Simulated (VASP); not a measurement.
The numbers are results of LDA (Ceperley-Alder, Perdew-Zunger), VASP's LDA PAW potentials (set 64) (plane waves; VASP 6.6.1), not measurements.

VASP input:

**KPOINTS**
```
Automatic mesh
0
G
  5 5 3
```

INCAR:
```
ALGO = Normal
EDIFF = 1E-6
ENCUT = 450
ISIF = 2
ISMEAR = -1
ISPIN = 2
LASPH = .True.
LCHARG = .False.
LMAXMIX = 4
LORBIT = 11
LREAL = .False.
LWAVE = .False.
NELM = 100
PREC = Accurate
SIGMA = 0.1
SYSTEM = MnAs
```

**POSCAR**
```
MnAs
11.432460
  0.3277929684   0.0000000000   0.0000000000
 -0.1638964842   0.2838770483   0.0000000000
  0.0000000000   0.0000000000   0.5000000000
Mn As
2 2
Direct
  0.0101960000   0.0136840000  -0.0071340000
  0.0151480000   0.0019370000   0.5192440000
  0.6443760000   0.3195980000   0.7444530000
  0.3302800000   0.6647810000   0.2434370000
```

POTCAR, in this order: Mn_pv As (LDA.64 set). Program: vasp_std. The INCAR's line for the spin-polarised start is left out here.

The run has a spin-polarised start. Other spin orders were not tried in this run.

### Question
What does the run give for the energy per atom (σ→0), cell moment, pressure, largest force, band gap (on the k-mesh)?

### Answer

- energy per atom (σ→0): -7.671 eV/atom
- cell moment: 5.86 μB
- band gap (on the k-mesh): none (metal, semimetal or under 0.01 eV)
- pressure: -15.05 GPa
- largest force: 0.03372 Ry/bohr

File OSZICAR:
```
...
DAV:   9    -0.307746694783E+02    0.17040E+00   -0.11695E+00  4808   0.107E+01    0.295E+00
DAV:  10    -0.307435295026E+02    0.31140E-01   -0.14777E-01  4362   0.357E+00    0.107E+00
DAV:  11    -0.307444234040E+02   -0.89390E-03   -0.14381E-02  4290   0.965E-01    0.532E-01
DAV:  12    -0.307445807674E+02   -0.15736E-03   -0.18229E-03  4186   0.469E-01    0.236E-01
DAV:  13    -0.307445969862E+02   -0.16219E-04   -0.56766E-04  4506   0.284E-01    0.723E-02
DAV:  14    -0.307446040852E+02   -0.70990E-05   -0.94430E-05  4502   0.102E-01    0.226E-02
DAV:  15    -0.307446038716E+02    0.21365E-06   -0.97082E-06  4164   0.334E-02
   1 F= -.30744604E+02 E0= -.30685995E+02  d E =-.117219E+00  mag=     5.8606
```

The structure comes from a computed database's MnAs entry; how it stands against other phases isn't given here. The cell was not relaxed at this level, atoms are displaced from their ideal sites. The k-mesh is coarse (spacing up to 0.39 per Å, 2π included), so the numbers may not be converged in it. The run is one of a series of settings (ENCUT = 450 against the base run), some of them coarse on purpose.
